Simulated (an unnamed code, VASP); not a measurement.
# Cross-check of SnSe between VASP and the unnamed code

Aim: how closely do two programs agree when they are given the same cell, functional and k mesh?

Main program and level: unnamed code; plane waves, with VASP 6.6.1 beside it; band structure at HSEsol.

The database entry behind the starting cell differs from later determinations by our own check (a about 1 % short), so it need not match the best structure at ambient conditions.

## Step 1: The structure

Symmetry: Pnma, No. 62, orthorhombic system. Conventional cell: a = 11.370 Å, b = 4.186 Å, c = 4.439 Å, α = 90.00°, β = 90.00°, γ = 90.00°. Nearest to Sn lie 5 Se at 2.72 to 3.34 Å. Se has 5 Sn at 2.72 to 3.34 Å nearest. Farther neighbours and most contacts between anions are not listed.

## Step 2: unnamed code: band structure, HSEsol

The unnamed code runs on its default PAW (the set named soft_2) files.

The same path points are solved in both programs, so levels can be compared one by one.

Contents of input.yaml:

```yaml
crystal:
  lattice:
    - [11.37, 0.0, 0.0]
    - [0.0, 4.186, 0.0]
    - [0.0, 0.0, 4.439]
  atoms:
    - { symbol: Sn, position: [0.1187, 0.25, 0.0988] }
    - { symbol: Sn, position: [0.3813, 0.75, 0.5988] }
    - { symbol: Sn, position: [0.6187, 0.25, 0.4012] }
    - { symbol: Sn, position: [0.8813, 0.75, 0.9012] }
    - { symbol: Se, position: [0.8555, 0.25, 0.4828] }
    - { symbol: Se, position: [0.6445, 0.75, 0.9828] }
    - { symbol: Se, position: [0.3555, 0.25, 0.0172] }
    - { symbol: Se, position: [0.1445, 0.75, 0.5172] }
hamiltonian:
  xc:
    exchange: hjs_pbesol
    correlation: pbesol
    exx: { coeff: 0.25, omega: 0.2 }
  pseudopotentials: { kind: paw }
kpoints:
  mp_grid: { grid: [2, 4, 3] }
  band_path:
    path:
      - [0.0, 0.0, 0.0]
      - [0.0, 0.3, 0.0]
      - [0.0, 0.5, 0.0]
      - [0.0, 0.5, 0.5]
      - [0.0, 0.0, 0.4]
      - [0.0, 0.0, 0.3]
      - [0.1, 0.0, 0.0]
      - [0.5, 0.2, 0.0]
      - [0.5, 0.5, 0.2]
      - [0.5, 0.2, 0.5]
      - [0.5, 0.0, 0.2]
      - [0.4, 0.0, 0.5]
      - [0.1, 0.5, 0.0]
      - [0.5, 0.5, 0.5]
    npoints: 1
scf:
  occupations: { method: gaussian, width: 0.02 }
  n_extra_bands: 10
output:
  forces: true
  stress: true
  eigenvalues: true
  write_density: true
  write_potential: true
  elf: true
  volumetric_format: npy
```

Started as:

```sh
$ dft run input.yaml --threads 4 --pin off --max-ram 9216MiB --backend cpu --events-out ev --progress --plain --runs-dir out
```

Numbers of over 12 decimals in the logs are rounded to 6 here.

Log:

```text
Warning: output.stress: scf.convergence.dr2_threshold = 1e-7 eV (the SCF's general default) is looser than the 8e-10 eV advised for a printed stress (1e-10 eV for each atom of the cell: 8). What an SCF threshold leaves in a stress goes as its square root, and in the free energy as the threshold itself, and one threshold admits the most on a small cell: [figures from the program's tests cut] Set scf.convergence.dr2_threshold to 8e-10 eV or tighter. The threshold is an SCF's pass mark: one that does not reach it within its budget of iterations ends unconverged, or closes short of it on a stop that the run arms, and scf.convergence.dr2_threshold's page says what that costs each kind of run
Warning: output.stress: scf.exx.energy_threshold = 1e-6 eV is looser than the 8e-8 eV advised for a stress under a hybrid functional (1e-8 eV for each atom of the cell: 8). Every SCF of the exchange loop can meet its threshold on dr2 while the loop round them stops early: no threshold on dr2 bounds what that leaves in the stress. Set scf.exx.energy_threshold to 8e-8 eV or tighter. The threshold is the loop's pass mark: a loop that does not reach it within its budget of cycles ends unconverged, and scf.exx.energy_threshold's page has the law
scf.n_extra_bands = 10 over 60 filled bands (N_el = 120.0): the run solves 70 bands
Engine: dft, aarch64-unknown-linux-gnu
Pseudopotentials: kind: paw
Pseudopotential: Sn, paw, valence charge 14, recommended cutoff 420 eV (normal), Sn.paw
Pseudopotential: Se, paw, valence charge 16, recommended cutoff 420 eV (normal), Se.paw
Functional definition: unnamed
  parameter a_1 = 0.25
  parameter omega_1 = 0.2/angstrom
  exchange = pbe_x(mu = 0.123457) + (-a_1)*hjs_pbesol_x_sr(omega_1) + a_1*exact_x_sr(omega_1)
  correlation = pbe_c(beta = 0.046)
Crystal: 8 atoms, lattice volume = 211.273 Å³
Basis set: ecut = 420 eV, 4127 PW (Γ), exchange–correlation on 160×60×60 points (8 copies of the dense FFT grid, shifted against one another)
Bands: 70, of which v1, the nominal top of the filled ones, is band 60 counted from 1 (59 counted from 0)
Symmetry: 8 space group operations
Space group: Pnma (ITA 62), of the structure as read, at distance tolerance 6.0e-5 Å
k-points: 12 of 24
Non-local potential: Sn, projectors of the file, l = 0: 2, l = 1: 2, l = 2: 2, l = 3: 2
Non-local potential: Se, projectors of the file, l = 0: 2, l = 1: 2, l = 2: 3, l = 3: 1
PAW form: soft (Blöchl's): semilocal exchange-correlation on the pseudo side does not see the compensation charge
PAW frozen core: Sn, regenerated for the run's functional, and the local potential with it (the file was generated under x = pbe(κ = 0.804, μ = 0.219515), c = pbe(β = 0.066725))
PAW frozen core: Se, regenerated for the run's functional, and the local potential with it (the file was generated under x = pbe(κ = 0.804, μ = 0.219515), c = pbe(β = 0.066725))
PAW one-centre angular grid: Sn, 590 points (default); XC on 64 Gauss nodes
PAW one-centre angular grid: Se, 590 points (default); XC on 64 Gauss nodes
Initial density: superposition of atomic densities (neutral atoms: chi_scale 0, normalization atom), corrected by the library's trained network
Initial wavefunctions: pseudopotential atomic-orbital guess
Functional: x = pbesol(κ = 0.804, μ = 0.123457), c = pbesol(β = 0.046), warm-up for x = hjs_pbesol + 0.25 (exact − hjs_pbesol) at short range (ω = 0.2 Å⁻¹), c = pbesol(β = 0.046)
SCF iter   1: F=—  HF=-45499.448588 eV  |F-HF|=—  |Δ(HF+E_count)|=         —  Δρ=3.04e-3  dr2=3.20e-2  ethr=1.77e-3  ⟨swp⟩=6.5  Hψ=3218  notcnv=0
preconditioner: auto → none  [insulator: Δε(μ)=0.666 eV  Ē_g=16.316 eV  σ=0.020 eV  W_gap=1.00  n_scr=56 (ndim 8)  ℏωp=22.8 eV  f_vac=0.001  D(μ)=0.00/eV (n_scr^D=0)]
SCF iter   2: F=—  HF=-45499.438896 eV  |F-HF|=—  |Δ(HF+E_count)|=   9.69e-3  Δρ=1.08e-3  dr2=3.20e-3  ethr=2.66e-5  ⟨swp⟩=4.1  Hψ=2577  notcnv=0
SCF iter   3: F=—  HF=-45499.438699 eV  |F-HF|=—  |Δ(HF+E_count)|=   1.96e-4  Δρ=4.61e-4  dr2=9.22e-4  ethr=2.67e-6  ⟨swp⟩=4.2  Hψ=2186  notcnv=0
SCF iter   4: F=—  HF=-45499.438569 eV  |F-HF|=—  |Δ(HF+E_count)|=   1.30e-4  Δρ=2.08e-4  dr2=9.45e-5  ethr=7.68e-7  ⟨swp⟩=4.0  Hψ=1907  notcnv=0
iter 5 solved again at ethr=2.73e-9 eV; its pass at ethr=7.87e-8 eV (dr2=3.27e-6 eV) is discarded
SCF iter   5: F=-45499.438577 eV  HF=-45499.438576 eV  |F-HF|=1.25e-6  |Δ(HF+E_count)|=   6.75e-6  Δρ=5.52e-5  dr2=3.02e-6  ethr=2.73e-9  ⟨swp⟩=4.7  Hψ=4473  notcnv=0
SCF 1 stopped early in 5 iterations: F = -45499.438577 eV  dr2 = 3.02e-6
  greatest PAW one-centre occupation: 1.000 electrons in one spin orbital (limit 2), on the Se atom at site 7 (counted from 0), in its partial waves of l = 2
Initial density: handed on by an earlier stage of this run
Initial wavefunctions: those handed on with the density
Functional: x = hjs_pbesol + 0.25 (exact − hjs_pbesol) at short range (ω = 0.2 Å⁻¹), c = pbesol(β = 0.046)
[...]
SCF 2 stopped early in 7 iterations: F = -45653.063885 eV  dr2 = 3.90e-6
  Residual-converged pass: ⟨swp⟩=4.1  Hψ=2643  notcnv=0  max |occ|·‖R‖ = 5.2e-6 eV (tolerance 6.7e-6 eV)  dr2=3.90e-6  dr2_onsite=1.87e-7  max |Δocc| = 0.0e0
hybrid outer 1: dexx = +3.197e-2 eV, tail = 3.43e-4 eV
Exchange kernel: α = 0.2500, screened, ω = 0.2000 Å⁻¹, Wigner–Seitz truncation, v(0) = 1108.4408 eV·Å³, q-mesh 2×4×3, nearest image of the exchange supercell L = 13.32 Å, pair-density grid 48×20×20, without the augmentation charges, whose exchange is taken in its separable form by FFT convolution over the k-point mesh (sized by the pseudopotential files, 80×30×30 at the most), smooth part of the exact exchange by density-matrix convolution
Frozen-core exchange: fock
SCF iter   1: F=—  HF=-45653.063775 eV  |F-HF|=—  |Δ(HF+E_count)|=         —  Δρ=5.12e-5  dr2=5.47e-6  ethr=1.43e-6  ⟨swp⟩=4.6  Hψ=1806  notcnv=0
preconditioner: auto → none  [insulator: Δε(μ)=1.160 eV  Ē_g=9.650 eV  σ=0.020 eV  W_gap=1.00  n_scr=56 (ndim 8)  ℏωp=16.2 eV  f_vac=0.001  D(μ)=0.00/eV (n_scr^D=0)]
SCF iter   2: F=—  HF=-45653.063784 eV  |F-HF|=—  |Δ(HF+E_count)|=   8.92e-6  Δρ=3.08e-5  dr2=1.88e-6  ethr=4.07e-9  ⟨swp⟩=5.0  Hψ=2979  notcnv=0
SCF iter   3: F=—  HF=-45653.063784 eV  |F-HF|=—  |Δ(HF+E_count)|=   4.22e-7  Δρ=1.24e-5  dr2=7.93e-7  ethr=1.07e-9  ⟨swp⟩=3.7  Hψ=1768  notcnv=0
SCF iter   4: F=—  HF=-45653.063788 eV  |F-HF|=—  |Δ(HF+E_count)|=   4.10e-6  Δρ=1.01e-5  dr2=3.62e-7  ethr=9.44e-11  ⟨swp⟩=5.0  Hψ=3335  notcnv=0
SCF iter   5: F=—  HF=-45653.063788 eV  |F-HF|=—  |Δ(HF+E_count)|=   1.17e-7  Δρ=1.89e-6  dr2=1.97e-8  ethr=9.44e-11  ⟨swp⟩=4.3  Hψ=1931  notcnv=0
SCF iter   6: F=—  HF=-45653.063788 eV  |F-HF|=—  |Δ(HF+E_count)|=   8.32e-8  Δρ=1.26e-6  dr2=5.93e-9  ethr=6.52e-12  ⟨swp⟩=5.2  Hψ=2517  notcnv=0
SCF iter   7: F=-45653.063788 eV  HF=-45653.063788 eV  |F-HF|=1.02e-10  |Δ(HF+E_count)|=   2.19e-9  Δρ=2.12e-7  dr2=1.11e-9  ethr=4.22e-12  ⟨swp⟩=3.2  Hψ=1696  notcnv=0
SCF 3 converged in 7 iterations: F = -45653.063788 eV  dr2 = 1.11e-9
  Residual-converged pass: ⟨swp⟩=3.2  Hψ=2201  notcnv=0  max |occ|·‖R‖ = 8.9e-7 eV (tolerance 8.9e-7 eV)  dr2=1.07e-9  dr2_onsite=1.68e-11  max |Δocc| = 0.0e0
hybrid outer 2: dexx = +4.158e-6 eV, tail = 1.36e-7 eV, Δε = 2.87e-3 eV (about 1.09e-4 eV left of the loop's levels), ΔF = 1.43e-2 eV/Å (tail 2.51e-3)
Exchange kernel: α = 0.2500, screened, ω = 0.2000 Å⁻¹, Wigner–Seitz truncation, v(0) = 1108.4408 eV·Å³, q-mesh 2×4×3, nearest image of the exchange supercell L = 13.32 Å, pair-density grid 48×20×20, without the augmentation charges, whose exchange is taken in its separable form by FFT convolution over the k-point mesh (sized by the pseudopotential files, 80×30×30 at the most), smooth part of the exact exchange by density-matrix convolution
Frozen-core exchange: fock
SCF iter   1: F=—  HF=-45653.063787 eV  |F-HF|=—  |Δ(HF+E_count)|=         —  Δρ=1.33e-6  dr2=3.89e-9  ethr=5.65e-10  ⟨swp⟩=6.6  Hψ=2076  notcnv=0
preconditioner: auto → none  [insulator: Δε(μ)=1.161 eV  Ē_g=9.650 eV  σ=0.020 eV  W_gap=1.00  n_scr=56 (ndim 8)  ℏωp=16.2 eV  f_vac=0.001  D(μ)=0.00/eV (n_scr^D=0)]
SCF iter   2: F=-45653.063787 eV  HF=-45653.063787 eV  |F-HF|=2.04e-10  |Δ(HF+E_count)|=   1.11e-9  Δρ=4.33e-7  dr2=1.17e-9  ethr=2.43e-12  ⟨swp⟩=4.3  Hψ=2810  notcnv=0
SCF 4 converged in 2 iterations: F = -45653.063787 eV  dr2 = 1.17e-9
  Residual-converged pass: ⟨swp⟩=2.5  Hψ=1367  notcnv=0  max |occ|·‖R‖ = 1.3e-6 eV (tolerance 1.3e-6 eV)  dr2=1.17e-9  dr2_onsite=2.41e-10  max |Δocc| = 0.0e0
hybrid outer 3: dexx = +3.059e-9 eV, tail = 2.94e-9 eV, Δε = 4.29e-5 eV (about 8.92e-6 eV left of the loop's levels), ΔF = 1.61e-4 eV/Å (tail 3.70e-4)
NSCF: frozen V_eff on 14 k-points
hybrid SCF converged: 3 outer / 16 inner (+5 warm-up), last move |dexx| = 3.06e-9 eV, tail = 2.94e-9 eV
Stability not checked: this state was not tested for a lower state beside it, because the functional holds exact exchange (a hybrid, or Hartree-Fock), whose exchange loop this test does not read (fock_operator; see scf.lower_state_search)
Free energy (F): -45653.063787 eV
Frozen-core exchange: fock
Harris-Foulkes:  -45653.063787 eV  (|F-HF|=2.04e-10)
Internal energy: -45653.063787 eV  (E = F + TS)
E sigma→0 (E₀):  -45653.063787 eV
Fermi energy:    9.335909 eV
--- Per-component energies (eV) ---
  E_band       = -2177.854502
  E_kinetic    = 1212.953938
  E_local      = -13196.308304  (includes V_loc(G=0)·N_el)
  E_nonlocal   = -2498.578161
  E_hartree    = 6961.239916
  E_xc         = -1527.303405
  E_vxc        = -626.023917  (∫ρ·V_xc dr)
  E_exx        = -419.321345  (= α·E_x^exact, valence–valence)
  E_paw        = -23856.228575  (= ΣΔE_a)
  E_vpaw       = -153.733513  (= ΣTr[D̂ρ^β])
  E_aug_tail   = -0.002423  (compensation charges beyond the density's cutoff)
  E_ewald      = -12330.055503
  E_core_change = 0.540074  (= ΣΔE_core)
  E_smearing   = -0.000000  (= −TS)
  E_closure    = -0.000000  (closes the sum)
  Σ components = -45653.063787   (vs F -45653.063787, Δ=0.00e0)
--- Forces (eV/Å), atoms counted from 1 ---
  atom   1  Sn     0.04255258     0.00000000     0.17596768
  atom   2  Sn    -0.04255258     0.00000000     0.17596768
  atom   3  Sn     0.04255258     0.00000000    -0.17596768
  atom   4  Sn    -0.04255258     0.00000000    -0.17596768
  atom   5  Se     0.11290268     0.00000000     0.18974363
  atom   6  Se    -0.11290268     0.00000000     0.18974363
  atom   7  Se     0.11290268     0.00000000    -0.18974363
  atom   8  Se    -0.11290268     0.00000000    -0.18974363
  max |Σ_I F_I| component: 0.00e0 eV/Å
--- Stress (GPa, compression-positive) ---
        0.868606       0.000000       0.000000
        0.000000      -1.950847       0.000000
        0.000000       0.000000      -1.737809
  P = ⅓ Tr σ = -0.9400 GPa (-9.400 kbar)
--- Band table (eV; the first three rows and the last of 12) ---
  k-point 0: bands = [... 56 lower, 6.9435, 7.5037, 7.9144, 8.1261, 9.9163, 12.2115, 12.2814, 12.2862, ... 6 higher]
  k-point 1: bands = [... 56 lower, 7.3591, 8.0402, 8.2615, 8.7553, 10.0762, 10.6536, 10.7321, 10.8689, ... 6 higher]
  k-point 2: bands = [... 56 lower, 7.0808, 7.8380, 7.9031, 8.5316, 10.1129, 10.4140, 11.6174, 11.7315, ... 6 higher]
  k-point 11: bands = [... 56 lower, 7.0029, 7.0029, 7.0029, 7.0029, 11.9515, 11.9515, 11.9515, 11.9515, ... 6 higher]
```

It took 3 min on 4 threads of Arm Neoverse V2, shared host; peak memory 3.4 GiB.

(Part 1 of 2 ends here.)

[Lines on the potential files, build, host, timing and source positions are cut from VASP's logs without a mark.]

[Logs are printed without paths, hosts, clocks, repeated set-up lines and the standing remarks that a program may print on its own settings, such as how far it seeks lower states.]

[Hosts, paths, dates, database ids (printed as entryN), source tags and the programs' standing remarks are cut or masked in the printed files.]
